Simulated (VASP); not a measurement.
# SOF₂: training a force field on the fly

SOF₂, molecule in box, 4 atoms in the cell. PBE, machine-learned force field trained on the fly; PAW potentials O, S, F (PBE set).

## Input

INCAR.step1:
```
SYSTEM = SOF2
  PREC = Normal
  ENCUT = 400
  EDIFF = 1E-5
  LREAL = .FALSE.
  ALGO = Fast
  NELMIN = 4
  NELM = 100
  ISYM = 0
  ISMEAR = 0
  SIGMA = 0.05
  LWAVE = .FALSE.
  LCHARG = .FALSE.
  IBRION = 0
  ISIF = 2
  TEBEG = 300
  POTIM = 0.7
  RANDOM_SEED = 509616 0 0
  MDALGO = 1
  ANDERSEN_PROB = 0.1
  NSW = 160
  ML_LMLFF = .TRUE.
  ML_MODE = train
  ML_CTIFOR = 1E-6
  ML_WTSIF = 1E-10
  ML_NMDINT = 1
  ML_ICRITERIA = 0
```

INCAR.step2:
```
SYSTEM = SOF2
  PREC = Normal
  ENCUT = 400
  EDIFF = 1E-5
  LREAL = .FALSE.
  ALGO = Fast
  NELMIN = 4
  NELM = 100
  ISYM = 0
  ISMEAR = 0
  SIGMA = 0.05
  LWAVE = .FALSE.
  LCHARG = .FALSE.
  IBRION = 0
  ISIF = 2
  TEBEG = 180
  POTIM = 0.7
  RANDOM_SEED = 465734 0 0
  MDALGO = 3
  LANGEVIN_GAMMA = 10 10 10
  NSW = 2500
  TEEND = 375
  ML_LMLFF = .TRUE.
  ML_MODE = train
  ML_CTIFOR = 0.02
  ML_WTSIF = 1E-10
  ML_NMDINT = 2
```

INCAR.step3:
```
SYSTEM = SOF2
  PREC = Normal
  ENCUT = 400
  EDIFF = 1E-5
  LREAL = .FALSE.
  ALGO = Fast
  NELMIN = 4
  NELM = 100
  ISYM = 0
  ISMEAR = 0
  SIGMA = 0.05
  LWAVE = .FALSE.
  LCHARG = .FALSE.
  ML_LMLFF = .TRUE.
  ML_MODE = refit
  ML_WTSIF = 1E-10
```

INCAR.step4:
```
SYSTEM = SOF2
  PREC = Normal
  ENCUT = 400
  ISYM = 0
  ISMEAR = 0
  SIGMA = 0.05
  LWAVE = .FALSE.
  LCHARG = .FALSE.
  ML_LMLFF = .TRUE.
  ML_MODE = run
  NWRITE = 2
  IBRION = -1
  NSW = 0
```

INCAR.step5:
```
SYSTEM = SOF2
  PREC = Normal
  ENCUT = 400
  EDIFF = 1E-5
  LREAL = .FALSE.
  ALGO = Fast
  NELMIN = 4
  NELM = 100
  ISYM = 0
  ISMEAR = 0
  SIGMA = 0.05
  LWAVE = .FALSE.
  LCHARG = .FALSE.
```

INCAR.step6:
```
SYSTEM = SOF2
  PREC = Normal
  ENCUT = 400
  ISYM = 0
  ISMEAR = 0
  SIGMA = 0.05
  LWAVE = .FALSE.
  LCHARG = .FALSE.
  ML_LMLFF = .TRUE.
  ML_MODE = run
  NWRITE = 0
  IBRION = 2
  NSW = 300
  EDIFFG = -2E-4
  ISIF = 2
```

INCAR.step9, as INCAR.step6 but for:
```
- IBRION = 2
- NSW = 300
- EDIFFG = -2E-4
- ISIF = 2
+ IBRION = 5
+ NFREE = 2
+ POTIM = 0.01
+ NSW = 1
```

KPOINTS:
```
k-points
0
Gamma
  1 1 1
```

POSCAR.step1:
```
SOF2
1.0
    8.5000000000      0.0000000000      0.0000000000
    0.0000000000      7.5000000000      0.0000000000
    0.0000000000      0.0000000000      8.5000000000
O S F
1 1 2
Direct
    0.6209882400      0.4849066700      0.3658294100
    0.4934941200      0.4192000000      0.4566647100
    0.3790117600      0.5832533400      0.4856176500
    0.5516823600      0.4167466600      0.6341705900
```

Commands (each step's output is kept before the next begins):
```
cat potpaw_PBE.64/O/POTCAR potpaw_PBE.64/S/POTCAR potpaw_PBE.64/F/POTCAR > POTCAR
cp INCAR.step1 INCAR
cp POSCAR.step1 POSCAR
mpirun -np 4 vasp_gam > vasp.out
cp ML_ABN ../ML_AB
cp CONTCAR POSCAR
cp ../ML_AB ML_AB
cp INCAR.step2 INCAR
mpirun -np 4 vasp_gam > vasp.out
cp ML_ABN ../ML_AB
cp CONTCAR POSCAR
cp ../ML_AB ML_AB
cp INCAR.step3 INCAR
mpirun -np 4 vasp_gam > vasp.out
cp ML_FFN ../ML_FF
cp ../ML_FF ML_FF
rm ML_AB
cp INCAR.step4 INCAR
mpirun -np 4 vasp_gam > vasp.out
cp INCAR.step5 INCAR
mpirun -np 4 vasp_gam > vasp.out
cp INCAR.step6 INCAR
mpirun -np 4 vasp_gam > vasp.out
cp CONTCAR ../POSCAR.min
cp CONTCAR POSCAR
cp INCAR.step5 INCAR
mpirun -np 4 vasp_gam > vasp.out
cp INCAR.step4 INCAR
mpirun -np 4 vasp_gam > vasp.out
cp INCAR.step9 INCAR
mpirun -np 4 vasp_gam > vasp.out
# HESSEMAT: energy, positions and Cartesian Hessian from this step
cp HESSEMAT ../HESSEMAT
```

## Result

- Force error of the fit (eV/Å): 0.006
- Energy error of the fit (eV/atom): 0.0000

The training runs are MD at 180 to 375 K, 1.9 ps in all.

Between the last frame of the training run and the structure relaxed on the force field, the force field gives 0.093 eV and DFT 0.086 eV.

ML_LOGFILE.step1:
```
# STATUS This line describes the overall status of each step.
# STATUS
# STATUS nstep ..... MD time step or input structure counter
# STATUS state ..... One-word description of step action
# STATUS             - "accurate"  (1) : Errors are low, force field is used
# STATUS             - "threshold" (2) : Errors exceeded threshold, structure is sampled from ab initio
# STATUS             - "learning"  (3) : Stored configurations are used for training force field
# STATUS             - "critical"  (4) : Errors are high, ab initio sampling and learning is enforced
# STATUS             - "predict"   (5) : Force field is used in prediction mode only, no error checking
# STATUS             - "predfast"  (6) : Prediction mode only, no error checking, no error estimates
# STATUS             - "interval"  (7) : Errors exceeded threshold, but too close to last sampling (ML_NMDINT)
# STATUS is ........ Integer representation of above one-word description (integer in parenthesis)
# STATUS doabin .... Perform ab initio calculation (T/F)
# STATUS iff ....... Force field available (T/F, False after startup hints to possible convergence problems)
[... 34 lines left out ...]
BEEF                  157   9.80705671E-06   5.20339860E-03   2.80021907E-03   1.00000000E-06   1.07248790E-01   5.50526856E-02
BEEF                  158   1.02068485E-05   5.38554120E-03   2.91425934E-03   1.00000000E-06   1.07690277E-01   5.54450111E-02
BEEF                  159   1.03806217E-05   5.69901492E-03   3.05062793E-03   1.00000000E-06   1.06406195E-01   5.50671232E-02
BEEF                  160   1.03894684E-05   5.95142353E-03   3.13052327E-03   1.00000000E-06   1.03577890E-01   5.38586498E-02
ERR                   157   1.05398486E-04   1.25889444E-02   6.39496839E+00
ERR                   158   1.06900760E-04   1.28409613E-02   6.39965054E+00
ERR                   159   1.08749613E-04   1.29862280E-02   6.40291589E+00
ERR                   160   1.09175865E-04   1.27260608E-02   6.41988924E+00
```

ML_LOGFILE.step2:
```
# STATUS This line describes the overall status of each step.
# STATUS
# STATUS nstep ..... MD time step or input structure counter
# STATUS state ..... One-word description of step action
# STATUS             - "accurate"  (1) : Errors are low, force field is used
# STATUS             - "threshold" (2) : Errors exceeded threshold, structure is sampled from ab initio
# STATUS             - "learning"  (3) : Stored configurations are used for training force field
# STATUS             - "critical"  (4) : Errors are high, ab initio sampling and learning is enforced
# STATUS             - "predict"   (5) : Force field is used in prediction mode only, no error checking
# STATUS             - "predfast"  (6) : Prediction mode only, no error checking, no error estimates
# STATUS             - "interval"  (7) : Errors exceeded threshold, but too close to last sampling (ML_NMDINT)
# STATUS is ........ Integer representation of above one-word description (integer in parenthesis)
# STATUS doabin .... Perform ab initio calculation (T/F)
# STATUS iff ....... Force field available (T/F, False after startup hints to possible convergence problems)
[... 34 lines left out ...]
BEEF                 2497   7.77809842E-05   1.15145563E-02   6.35512015E-03   2.00000000E-02   1.10049791E-01   6.82892056E-02
BEEF                 2498   7.65256121E-05   1.10246871E-02   6.16864582E-03   2.00000000E-02   1.08846091E-01   6.75896310E-02
BEEF                 2499   7.53697268E-05   1.06992715E-02   5.99784490E-03   2.00000000E-02   1.07738663E-01   6.69750205E-02
BEEF                 2500   7.42246237E-05   1.03804883E-02   5.82212656E-03   2.00000000E-02   1.06686620E-01   6.63713356E-02
ERR                   396   1.09666661E-04   1.34145818E-02   6.28392399E+00
ERR                   417   1.14470500E-04   1.31316427E-02   6.30685677E+00
ERR                   467   1.20139308E-04   1.36715269E-02   6.12382057E+00
ERR                  2368   1.21957707E-04   1.44547279E-02   6.14867524E+00
```

ML_LOGFILE.step3:
```
# STATUS This line describes the overall status of each step.
# STATUS
# STATUS nstep ..... MD time step or input structure counter
# STATUS state ..... One-word description of step action
# STATUS             - "accurate"  (1) : Errors are low, force field is used
# STATUS             - "threshold" (2) : Errors exceeded threshold, structure is sampled from ab initio
# STATUS             - "learning"  (3) : Stored configurations are used for training force field
# STATUS             - "critical"  (4) : Errors are high, ab initio sampling and learning is enforced
# STATUS             - "predict"   (5) : Force field is used in prediction mode only, no error checking
# STATUS             - "predfast"  (6) : Prediction mode only, no error checking, no error estimates
# STATUS             - "interval"  (7) : Errors exceeded threshold, but too close to last sampling (ML_NMDINT)
# STATUS is ........ Integer representation of above one-word description (integer in parenthesis)
# STATUS doabin .... Perform ab initio calculation (T/F)
# STATUS iff ....... Force field available (T/F, False after startup hints to possible convergence problems)
[... 20 lines left out ...]
# BEEF bee_ave_stress ... Bayesian error estimate of stresses (average) (kB)
# BEEF              nstep       bee_energy    bee_max_force    bee_ave_force        threshold   bee_max_stress   bee_ave_stress
# BEEF                  2                3                4                5                6                7                8
# SPRSC This line shows the results of sparsification regarding the number
# SPRSC of reference structures and local reference configurations.
# SPRSC
STATUS                  0  learning  3      T      F         0         0
STATUS                  1  accurate  1      F      T         1         1
SPRSC                   0       185       185 O         30        30 S         32        32 F         59        59
ERR                     0   4.71052702E-05   6.21860191E-03   6.07380083E+00
```

VASP 6.6.1 took 221 s on 4 cores (Intel Xeon Platinum 8488C (Sapphire Rapids)), a shared host.
